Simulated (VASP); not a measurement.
# LiMg (Pm-3m) in VASP: a series of runs

LiMg is run at these levels: PBEsol; tasks: electric field gradients.

Everything below comes from runs of VASP 6.6.1. Logs are shortened: lines on timing, memory, paths and dates and some standing lists are left out, and cuts for length are marked.

## Step 1: The cell of the first run

The structure is cubic, space group Pm-3m (No. 221). The conventional cell has a = 2.516 Å, b = 2.516 Å, c = 2.516 Å, α = 90.00°, β = 90.00°, γ = 90.00°. Li (site symmetry m-3m) has 8 Mg at 2.18 Å and 6 Li at 2.52 Å within 2.9 Å. Mg (site symmetry m-3m) has 8 Li at 2.18 Å and 6 Mg at 2.52 Å within 2.9 Å.

## Step 2: Electric field gradients, PBEsol (7.97 Å³/atom)

INCAR reads:

```
SYSTEM = LiMg
PREC     = Accurate       ! precision mode
ENCUT    = 520            ! plane-wave cutoff, eV
EDIFF    = 1E-8           ! SCF threshold, eV
ISMEAR   = -1             ! smearing method
SIGMA    = 0.05           ! smearing width, eV
LREAL    = .FALSE.        ! projectors in reciprocal space
LASPH    = .TRUE.         ! aspherical terms in the spheres
NELM     = 100            ! most SCF steps
ALGO     = Normal         ! electronic algorithm
ISIF     = 2              ! what is computed and relaxed
LWAVE    = .FALSE.        ! write WAVECAR
LCHARG   = .FALSE.        ! write CHGCAR
GGA      = PS             ! functional
LEFG     = .TRUE.       
NBANDS   = 10             ! bands
```

KPOINTS reads:

```
regular mesh
0
G
  11 11 11
  0 0 0
```

POSCAR reads:

```
LiMg
1.0
    2.5164337124      0.0000000000      0.0000000000
    0.0000000000      2.5164337124      0.0000000000
    0.0000000000      0.0000000000      2.5164337124
Li Mg
1 1
Direct
    0.0000000000      0.0000000000      0.0000000000
    0.5000000000      0.5000000000      0.5000000000
```

Potentials or basis: VASP PAW PBE potentials, release 64 (Li_sv, Mg).

Run with:

```sh
$ cat potpaw_PBE.64/Li_sv/POTCAR potpaw_PBE.64/Mg/POTCAR > POTCAR
$ mpirun -np 1 vasp_std > vasp.out
```

OUTCAR:

```text
SYSTEM = LiMg
   PREC = Accurate
   ENCUT = 520
   EDIFF = 1E-8
   ISMEAR = -1
   LREAL = .FALSE.
   LASPH = .TRUE.
   NELM = 100
   ISIF = 2
   GGA = PS

 ion  position               nearest neighbor table
   1  0.000  0.000  0.000-   2 2.18   2 2.18   2 2.18   2 2.18   2 2.18   2 2.18   2 2.18   2 2.18

   2  0.500  0.500  0.500-   1 2.18   1 2.18   1 2.18   1 2.18   1 2.18   1 2.18   1 2.18   1 2.18

  LATTYP: Found a simple cubic cell.
 ALAT       =     2.5164337124

  Lattice vectors:

 A1 = (   2.5164337124,   0.0000000000,   0.0000000000)
 A2 = (   0.0000000000,   2.5164337124,   0.0000000000)
 A3 = (   0.0000000000,   0.0000000000,   2.5164337124)

Analysis of symmetry for initial positions (statically):
=====================================================================
 Subroutine PRICEL returns:
 Original cell was already a primitive cell.

 Routine SETGRP: Setting up the symmetry group for a
 simple cubic supercell.

 Subroutine GETGRP returns: Found 48 space group operations
 (whereof 48 operations were pure point group operations)
 out of a pool of 48 trial point group operations.

The static configuration has the point symmetry O_h .

Analysis of symmetry for dynamics (positions and initial velocities):
=====================================================================
 Subroutine PRICEL returns:
 Original cell was already a primitive cell.

 Routine SETGRP: Setting up the symmetry group for a
 simple cubic supercell.

 Subroutine GETGRP returns: Found 48 space group operations
 (whereof 48 operations were pure point group operations)
 out of a pool of 48 trial point group operations.

The dynamic configuration has the point symmetry O_h .

 Subroutine INISYM returns: Found 48 space group operations
 (whereof 48 operations are pure point group operations),
 and found     1 'primitive' translations

----------------------------------------------------------------------------------------

                                     Primitive cell

  volume of cell :      15.9352

  direct lattice vectors                    reciprocal lattice vectors
     2.516433712  0.000000000  0.000000000     0.397387777  0.000000000  0.000000000
     0.000000000  2.516433712  0.000000000     0.000000000  0.397387777  0.000000000
     0.000000000  0.000000000  2.516433712     0.000000000  0.000000000  0.397387777

[... 132 lines left out ...]

 val. band max:        7.4040135636   @ k =   0.3636   0.2727   0.0909
 cond. band min:       7.4961802946   @ k =   0.3636   0.1818   0.1818
 fundamental gap:      0.0921667310
 Fermi energy:         7.4266240112

 k-point     1 :       0.0000    0.0000    0.0000
  band No.  band energies     occupation
      1     -37.6981      2.00000
      2      -0.3352      2.00000
      3      15.8439      0.00000
      4      15.8439      0.00000
      5      17.0826      0.00000
      6      17.0826      0.00000
      7      17.0826      0.00000
      8      35.7488      0.00000
      9      35.7488      0.00000
     10      35.7489      0.00000
[... 287 lines left out ...]
 k-point    24 :       0.2727    0.0909    0.0909
  band No.  band energies     occupation
      1     -37.6415      2.00000
      2       1.0801      2.00000
      3       8.8498      0.00000
      4      14.4927      0.00000
      5      18.1115      0.00000
      6      21.1591      0.00000
      7      26.2090      0.00000
      8      26.6123      0.00000
      9      27.5312      0.00000
     10      32.9566      0.00000

 [... further k-points ...]

------------------------ aborting loop because EDIFF is reached ----------------------------------------

  FORCE on cell =-STRESS in cart. coord.  units (eV):
  Direction    XX          YY          ZZ          XY          YZ          ZX
  --------------------------------------------------------------------------------------
  -------------------------------------------------------------------------------------
  Total       13.1400554     13.1400554     13.1400554     -0.0000000     -0.0000000      0.0000000
  in kB     1321.1474618   1321.1474618   1321.1474618     -0.0000000     -0.0000000      0.0000000
  external PRESSURE =    1321.1474618 kB  Pullay stress =       0.0000000 kB

 VOLUME and BASIS-vectors are now :
 -----------------------------------------------------------------------------
  energy-cutoff  :      520.00
  volume of cell :       15.94
      direct lattice vectors                 reciprocal lattice vectors
     2.516433712  0.000000000  0.000000000     0.397387777  0.000000000  0.000000000
     0.000000000  2.516433712  0.000000000     0.000000000  0.397387777  0.000000000
     0.000000000  0.000000000  2.516433712     0.000000000  0.000000000  0.397387777

 POSITION                                       TOTAL-FORCE (eV/Angst)
 -----------------------------------------------------------------------------------
      0.00000      0.00000      0.00000         0.000000      0.000000      0.000000
      1.25822      1.25822      1.25822         0.000000      0.000000      0.000000
 -----------------------------------------------------------------------------------
    total drift:                               -0.000000      0.000000      0.000000

  FREE ENERGIE OF THE ION-ELECTRON SYSTEM (eV)
  ---------------------------------------------------
  free  energy   TOTEN  =         0.9281780976 eV

  energy  without entropy=        0.9339590625  energy(sigma->0) =        0.93106858

 Electric field gradients (V/A^2)
---------------------------------------------------------------------
 ion       V_xx      V_yy      V_zz      V_xy      V_xz      V_yz
---------------------------------------------------------------------
   1       0.000     0.000     0.000    -0.000     0.000    -0.000
   2      -0.000    -0.000     0.000    -0.000     0.000    -0.000
---------------------------------------------------------------------

 Electric field gradients after diagonalization (V/A^2)
 (convention: |V_zz| > |V_xx| > |V_yy|)
----------------------------------------------------------------------
 ion       V_xx      V_yy      V_zz     asymmetry (V_yy - V_xx)/ V_zz
----------------------------------------------------------------------
   1       0.000     0.000     0.000      -0.235
   2      -0.000     0.000    -0.000      -0.464
----------------------------------------------------------------------

           NMR quadrupolar parameters

 Cq : quadrupolar parameter    Cq=e*Q*V_zz/h
 eta: asymmetry parameters     (V_yy - V_xx)/ V_zz
 Q  : nuclear electric quadrupole moment in mb (millibarn)
----------------------------------------------------------------------
 ion       Cq(MHz)       eta       Q (mb)
----------------------------------------------------------------------
   1       0.000      -0.235       1.000
   2      -0.000      -0.464       1.000
----------------------------------------------------------------------
```

It took 9.9 s on 1 thread of Intel Xeon 8259CL, shared host; peak memory 0.13 GiB.

Results:

```yaml
Free_energy: 0.9282 eV
Band_gap_on_the_k_mesh: zero (an odd number of electrons rules out a gap without spin polarisation)
Largest_electric_field_gradient_by_atom: zero within the noise of the run
```

Caveat: the cutoff is under 1.25 times the usual one of these potentials, so pressure, stress and relaxed cells hold a basis-set (Pulay) error; the PAW data sets were made with another functional, which shifts forces and pressure a little.

## Step 3: Electric field gradients, PBEsol (11.95 Å³/atom)

This run uses another cell than the first one, of 11.95 Å³/atom.

INCAR reads:

```
PREC = Accurate ; ENCUT = 520
EDIFF = 1E-8 ; ISMEAR = -1
SIGMA = 0.05 ; LREAL = False
LASPH = True ; NELM = 100
ALGO = Normal ; ISIF = 2
LWAVE = False ; LCHARG = False
GGA = PS ; LEFG = True
NBANDS = 10
```

KPOINTS reads:

```
Automatic mesh
0
Gamma
  11 11 11
```

POSCAR reads:

```
LiMg
1.0
    2.8805975110      0.0000000000      0.0000000000
    0.0000000000      2.8805975110      0.0000000000
    0.0000000000      0.0000000000      2.8805975110
Li Mg
1 1
Direct
    0.0000000000      0.0000000000      0.0000000000
    0.5000000000      0.5000000000      0.5000000000
```

Potentials or basis: VASP PAW PBE potentials, release 64 (Li_sv, Mg).

Run with:

```sh
$ cat potpaw_PBE.64/Li_sv/POTCAR potpaw_PBE.64/Mg/POTCAR > POTCAR
$ mpirun -np 1 vasp_std > vasp.out
```

OUTCAR:

```text
PREC = Accurate
   ENCUT = 520
   EDIFF = 1E-8
   ISMEAR = -1
   LREAL = False
   LASPH = True
   NELM = 100
   ISIF = 2
   GGA = PS

 ion  position               nearest neighbor table
   1  0.000  0.000  0.000-   2 2.49   2 2.49   2 2.49   2 2.49   2 2.49   2 2.49   2 2.49   2 2.49

   2  0.500  0.500  0.500-   1 2.49   1 2.49   1 2.49   1 2.49   1 2.49   1 2.49   1 2.49   1 2.49

  LATTYP: Found a simple cubic cell.
 ALAT       =     2.8805975110

  Lattice vectors:

 A1 = (   2.8805975110,   0.0000000000,   0.0000000000)
 A2 = (   0.0000000000,   2.8805975110,   0.0000000000)
 A3 = (   0.0000000000,   0.0000000000,   2.8805975110)

Analysis of symmetry for initial positions (statically):
=====================================================================
 Subroutine PRICEL returns:
 Original cell was already a primitive cell.

 Routine SETGRP: Setting up the symmetry group for a
 simple cubic supercell.

 Subroutine GETGRP returns: Found 48 space group operations
 (whereof 48 operations were pure point group operations)
 out of a pool of 48 trial point group operations.

The static configuration has the point symmetry O_h .

Analysis of symmetry for dynamics (positions and initial velocities):
=====================================================================
 Subroutine PRICEL returns:
 Original cell was already a primitive cell.

 Routine SETGRP: Setting up the symmetry group for a
 simple cubic supercell.

 Subroutine GETGRP returns: Found 48 space group operations
[... 457 lines left out ...]
 k-point    24 :       0.2727    0.0909    0.0909
  band No.  band energies     occupation
      1     -40.4681      2.00000
      2      -1.2461      2.00000
      3       5.4188      0.00000
      4      10.1887      0.00000
      5      12.5334      0.00000
      6      15.6476      0.00000
      7      18.8326      0.00000
      8      19.2717      0.00000
      9      19.8024      0.00000
     10      24.4353      0.00000

 [... further k-points ...]

------------------------ aborting loop because EDIFF is reached ----------------------------------------

  FORCE on cell =-STRESS in cart. coord.  units (eV):
  Direction    XX          YY          ZZ          XY          YZ          ZX
  --------------------------------------------------------------------------------------
  -------------------------------------------------------------------------------------
  Total        5.1964867      5.1964867      5.1964867      0.0000000     -0.0000000      0.0000000
  in kB      348.3153831    348.3153831    348.3153831      0.0000000     -0.0000000      0.0000000
  external PRESSURE =     348.3153831 kB  Pullay stress =       0.0000000 kB

 VOLUME and BASIS-vectors are now :
 -----------------------------------------------------------------------------
  energy-cutoff  :      520.00
  volume of cell :       23.90
      direct lattice vectors                 reciprocal lattice vectors
     2.880597511  0.000000000  0.000000000     0.347150199  0.000000000  0.000000000
     0.000000000  2.880597511  0.000000000     0.000000000  0.347150199  0.000000000
     0.000000000  0.000000000  2.880597511     0.000000000  0.000000000  0.347150199

 POSITION                                       TOTAL-FORCE (eV/Angst)
 -----------------------------------------------------------------------------------
      0.00000      0.00000      0.00000         0.000000      0.000000      0.000000
      1.44030      1.44030      1.44030         0.000000      0.000000      0.000000
 -----------------------------------------------------------------------------------
    total drift:                                0.000000      0.000000      0.000000

  FREE ENERGIE OF THE ION-ELECTRON SYSTEM (eV)
  ---------------------------------------------------
  free  energy   TOTEN  =        -2.6585433209 eV

  energy  without entropy=       -2.6521669256  energy(sigma->0) =       -2.65535512

 Electric field gradients (V/A^2)
---------------------------------------------------------------------
 ion       V_xx      V_yy      V_zz      V_xy      V_xz      V_yz
---------------------------------------------------------------------
   1       0.000    -0.000     0.000     0.000     0.000     0.000
   2       0.000     0.000     0.000     0.000     0.000     0.000
---------------------------------------------------------------------

 Electric field gradients after diagonalization (V/A^2)
 (convention: |V_zz| > |V_xx| > |V_yy|)
----------------------------------------------------------------------
 ion       V_xx      V_yy      V_zz     asymmetry (V_yy - V_xx)/ V_zz
----------------------------------------------------------------------
   1      -0.000     0.000     0.000       0.138
   2       0.000     0.000     0.000      -0.362
----------------------------------------------------------------------

           NMR quadrupolar parameters

 Cq : quadrupolar parameter    Cq=e*Q*V_zz/h
 eta: asymmetry parameters     (V_yy - V_xx)/ V_zz
 Q  : nuclear electric quadrupole moment in mb (millibarn)
----------------------------------------------------------------------
 ion       Cq(MHz)       eta       Q (mb)
----------------------------------------------------------------------
   1       0.000       0.138       1.000
   2       0.000      -0.362       1.000
----------------------------------------------------------------------
```

stdout:

```text
POSCAR found type information on POSCAR LiMg
 POSCAR found :  2 types and       2 ions
 scaLAPACK will be used
 -----------------------------------------------------------------------------
|                                                                             |
|                                                                             |
|     You enforced a specific xc type in the INCAR file but a different       |
|     I HOPE YOU KNOW WHAT YOU ARE DOING!                                     |
|                                                                             |
 -----------------------------------------------------------------------------

 LDA part: xc-table for (Slater+PW92), standard interpolation
 POSCAR, INCAR and KPOINTS ok, starting setup
 FFT: planning ... GRIDC
 FFT: planning ... GRID_SOFT
 FFT: planning ... GRID
 WAVECAR not read
 entering main loop
ion   1

ion   2
```

Run time: 9.3 s. Hardware: 1 thread of Intel Xeon 8259CL, shared host; peak memory 0.14 GiB.

Results:

```
Free energy                             : -2.6585 eV
Band gap on the k mesh                  : zero (an odd number of electrons rules out a gap without spin polarisation)
Largest electric field gradient by atom : zero within the noise of the run
```

Caveat: the cutoff is under 1.25 times the usual one of these potentials, so pressure, stress and relaxed cells hold a basis-set (Pulay) error; the PAW data sets were made with another functional, which shifts forces and pressure a little.

[end of part 1 of 3]
